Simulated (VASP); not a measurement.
# VASP on AlCl2: levels and jobs varied, part 2 of 2

How do the results for AlCl2 move with the method? The cell is generated by rule, not measured, and may not be a known phase.

VASP 6.6.1, plane waves and PAW; the level of theory is named at each step.

Still holding for the runs below: The k-mesh is coarse for a metal.

So far, pressure (GPa): step 2 (rough relaxation of the start cell, PBE) -0.0816; step 3 (second relaxation, PBE) 0.00841; step 4 (reference run, PBE) -0.0169; step 5 (total and projected DOS (PBEsol + D4, atoms displaced), PBEsol with D4) -0.269; step 6 (total energy, forces and stress (SCAN + D4, through ASE), SCAN with D4) -1.15.

## Step 7: Relaxing cell and atoms (r2SCAN + rVV10, through ASE)

This step: r2SCAN with rVV10, spin-polarised from a ferromagnetic start; plane waves and PAW (Al, Cl); invented cell (VASP 6.6.1).

System of this step: AlCl2. Symmetry: I4/mmm, No. 139, tetragonal system. The conventional cell has a = 5.669 Å, b = 5.669 Å, c = 7.643 Å, α = 90.00°, β = 90.00°, γ = 90.00°. Nearest to Al lie 2 Cl at 2.19 Å. Nearest to Cl lie 1 Al at 2.19 Å. Farther neighbours and most contacts between anions are not listed.

Properties are meant for the cell that this level of theory prefers, so cell and atoms are relaxed first (ISIF = 3) until forces and stress are small; EDIFFG sets the threshold. r2SCAN adds the kinetic-energy density, costs more than a GGA and is run with LASPH. LUSE_VDW switches on a nonlocal correlation term for dispersion.

run.py reads:

```python
import numpy as np
from ase.calculators.vasp import Vasp
from ase.io import read

atoms = read('AlCl2.cif')

calc = Vasp(
    xc='r2scan',
    pp='PBE',
    prec='Accurate',
    encut=400,
    ediff=1e-06,
    nelm=100,
    ismear=0,
    sigma=0.05,
    lreal=False,
    algo='Normal',
    luse_vdw=True,
    bparam=11.95,
    cparam=0.0093,
    lasph=True,
    nbands=16,
    ispin=2,
    lorbit=11,
    lwave=False,
    lcharg=False,
    ibrion=2,
    nsw=60,
    isif=3,
    ediffg=-0.01,
    pp_version='64',
    setups={'Al': '', 'Cl': ''},
    kpts=(5, 5, 5),
    gamma=True,
    txt='vasp.out',
    custom={'IVDW_NL': '2'},
    magmom=[0.5, 0.0, 0.0],
)
atoms.calc = calc

print("energy (eV):", round(atoms.get_potential_energy(), 6))
print("Fermi level (eV):", round(calc.get_fermi_level(), 4))
print("forces (eV/A):")
print(np.round(atoms.get_forces(), 4))
print("stress (GPa, Voigt, tension positive):", np.round(atoms.get_stress() * 160.21766, 3))
print("magnetic moment (muB):", round(atoms.get_magnetic_moment(), 3))
print("cell (A, degrees):", np.round(atoms.cell.cellpar(), 4))
print("volume (A^3):", round(atoms.get_volume(), 4))
print("positions:")
print(np.round(atoms.get_scaled_positions(), 5))
```

AlCl2.cif reads:

```cif
data_AlCl2
_cell_length_a 5.53841478
_cell_length_b 5.53841478
_cell_length_c 5.53841478
_cell_angle_alpha 118.42878749
_cell_angle_beta 118.42878749
_cell_angle_gamma 92.74366947
_space_group_name_H-M_alt 'P1'
_space_group_name_Hall 'P 1'
_space_group_IT_number 1
loop_
_space_group_symop_operation_xyz
'x,y,z'
loop_
_atom_site_label
_atom_site_type_symbol
_atom_site_symmetry_multiplicity
_atom_site_Wyckoff_symbol
_atom_site_fract_x
_atom_site_fract_y
_atom_site_fract_z
_atom_site_occupancy
Al1 Al 1 a 0.5000000000 0.5000000000 0.0000000000 1
Cl1 Cl 1 a 0.7865735095 0.7865735095 0.0000000000 1
Cl2 Cl 1 a 0.2134264905 0.2134264905 0.0000000000 1
```

PAW data sets: Al and Cl (PBE family, release 64).

Command:

```sh
$ export ASE_VASP_COMMAND="mpirun -np 1 vasp_std"
$ python run.py
```

Elapsed: 35 min, on 1 MPI rank of AMD EPYC 9R14 (Zen 4), shared host; peak memory 0.42 GiB.

Step by step:

```
step  energy less that of the first step (eV)  largest force (eV/Å)  pressure (GPa)  volume (Å³)
   1                                   0.0000                0.3743           -0.81       122.83
   2                                  -0.0071                0.1529            0.33       119.19
   3                                  -0.0110                0.0530           -0.11       120.51
   4                                  -0.0218                0.0222           -0.12       118.81
   5                                  -0.0447                0.0675           -0.09       113.73
   6                                  -0.0388                0.1965            0.32       103.66
   7                                  -0.0515                0.1321            0.03       109.79
   8                                  -0.0482                0.1520           -0.65       110.02
   9                                  -0.0523                0.0394           -0.19       109.87
  10                                  -0.0541                0.0353           -0.16       108.79
  11                                  -0.0573                0.0231           -0.03       105.59
  12                                  -0.0577                0.0160            0.05       104.02
  13                                  -0.0577                0.0159            0.04       104.24
  14                                  -0.0568                0.0908           -0.23       104.09
  15                                  -0.0577                0.0021            0.00       104.22
```

```
conventional cell, symmetrised  before  after   change
                         a (Å)   5.669  5.212   -8.1 %
                         b (Å)   5.669  5.212   -8.1 %
                         c (Å)   7.643  7.674   +0.4 %
              volume (Å³/atom)   40.94  34.74  -15.1 %
```

The atoms that moved most (Å, as changes of fractional coordinates times the final cell):

```
atom      dx      dy     dz  length
 Cl2  -0.018  -0.019  0.000   0.026
 Cl3   0.018   0.019  0.000   0.026
```

The relaxed structure:

```cif
data_structure
_symmetry_space_group_name_H-M 'P 1'
_symmetry_Int_Tables_number 1
_cell_length_a 5.3201
_cell_length_b 5.3201
_cell_length_c 5.3201
_cell_angle_alpha 121.343
_cell_angle_beta 121.343
_cell_angle_gamma 87.690
_cell_volume 104.22
loop_
_atom_site_label
_atom_site_type_symbol
_atom_site_fract_x
_atom_site_fract_y
_atom_site_fract_z
_atom_site_occupancy
Al1 Al 0.50000 0.50000 0.00000 1
Cl2 Cl 0.78314 0.78314 0.00000 1
Cl3 Cl 0.21686 0.21686 0.00000 1
```

Numbers from this step:

```
electrons                                         : 17
bands                                             : 16
irreducible k-points                              : 18
free energy (TOTEN)                               : -20.02 eV
energy at zero smearing                           : -20.02 eV
Fermi energy                                      : 1.226 eV
pressure                                          : 8.71e-4 GPa
moment of the cell, from the last line of the log : 0.984 μB
SCF cycles over all ionic steps                   : 150
```

Spin moment in the PAW sphere by atom:

```
atom  spin moment in the PAW sphere (μB)
 Al1                               0.190
 Cl2                               0.138
 Cl3                               0.138
```

It ends with a largest force of 0.002 eV/Å and a pressure of 0.00 GPa.

## Step 8: Results

```yaml
pressure_pbe_5x5x5_mesh: -0.0169 GPa
dos_at_the_fermi_level_pbesol_d4_6x6x7_mesh_atoms_displaced: 3.02 states/eV/cell
pressure_scan_d4_4x4x3_mesh: -1.15 GPa (xx, yy, zz: -0.81, -0.81, -1.84)
relaxed_volume_r2scan_rvv10_5x5x5_mesh_ferromagnetic_start: 34.74 Å³/atom
relaxed_conventional_cell_a_b_c_r2scan_rvv10_5x5x5_mesh_ferromagnetic_start: 5.212, 5.212, 7.674 Å
space_group_after_relaxing_within_0p02_a_held_by_the_run_r2scan_rvv10_5x5x5_mesh_ferromagnetic_start: I4/mmm (No. 139)
```

In words: Total energies from different functionals or data sets have different zeros and can't be compared. Rough relaxation of the start cell: The cell grew by 50.3 % in volume. From the first step to the last the energy fell by 5.157 eV, and the largest move was 0.36 Å (Cl2 and 1 other atom alike). Second relaxation: The cell grew by 10.6 % in volume. Total and projected DOS (PBEsol + D4, atoms displaced): The most distinct maxima of the density of states (total) lie at -6.59, -4.39, -3.47, 2.18 and 6.54 eV, the highest at -4.39 eV. Relaxing cell and atoms (r2SCAN + rVV10, through ASE): The cell shrank by 15.1 % in volume. First to last step the energy falls by 0.058 eV; the largest move, 0.026 Å, is that of Cl2 and 1 other atom alike. Relaxing cell and atoms (r2SCAN + rVV10, through ASE): Of the spin moment in the PAW sphere by atom, the largest in size is 0.190 μB, on Al1. The k-sampling is coarse for a metal, so the Fermi level, moments, pressures and the shape of the cell carry errors. With an odd electron count and no spin the cell is a metal by construction. No search among competing phases was made. All values are for a static lattice at zero temperature.

[Lines on the potential files, build, host, timing and source positions are cut from VASP's logs without a mark.]

[Logs are printed without paths, hosts, clocks, repeated set-up lines and the standing remarks that a program may print on its own settings, such as how far it seeks lower states.]

[Hosts, paths, dates, database ids (printed as entryN), source tags and the programs' standing remarks are cut or masked in the printed files.]

[A measured line is paired with the nearest computed mode of its activity, which favours agreement.]

[In band tables of VASP the shares of atoms and orbitals are scaled to a sum of 1 inside the atoms' spheres.]
